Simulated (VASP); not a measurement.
A convergence study with VASP on CsI (space group no. 221 when undisturbed): a few settings are varied, all else stays as given below, so the limit is that of these other settings. One atom is moved off its site, so that forces are finite.

```xyz
2
Lattice="4.5563 0.0000 0.0000 0.0000 4.5563 0.0000 0.0000 0.0000 4.5563" Properties=species:S:1:pos:R:3 pbc="T T T"
Cs     0.0000     0.0000     0.0500
I      2.2781     2.2781     2.2781
```

Method: PBEsol GGA, VASP's PBE PAW potentials (set 64) (plane waves; VASP). The last row used: 300 eV cut-off, 6×6×6 Γ-centred mesh, Fermi-Dirac smearing of 0.010 eV, potentials Cs_sv I.

Unless said otherwise, spin-orbit coupling is left out, though it shifts the bands of the heavy elements here.

```tsv
setting	pressure (GPa)	irreducible k-points
NBANDS = 8	-0.36	40
NBANDS = 9	-0.36	40
NBANDS = 10	-0.36	40
NBANDS = 11	-0.36	40
NBANDS = 12	-0.36	40
NBANDS = 14	-0.36	40
NBANDS = 18	-0.38	40
NBANDS = 24	-0.36	40
NBANDS = 40	-0.36	40
```

The pressure doesn't depend on the number of empty bands in any systematic way: it is the same at 8 and at 40 bands. The small departure at NBANDS = 18 follows no trend and is numerical scatter, not an effect of the added bands.

VASP warned of too few bands at NBANDS = 8.

Left out are rungs that failed or repeat a setting and relaxations that didn't move; long series are thinned to 24 rows.

The structure is a typed CsI crystal (space group no. 221). The cell was not relaxed at this level, it is distorted from the ideal structure. The warning at NBANDS = 8 arises because all bands there are occupied; in this insulator the pressure is still that of the run with 40 bands.
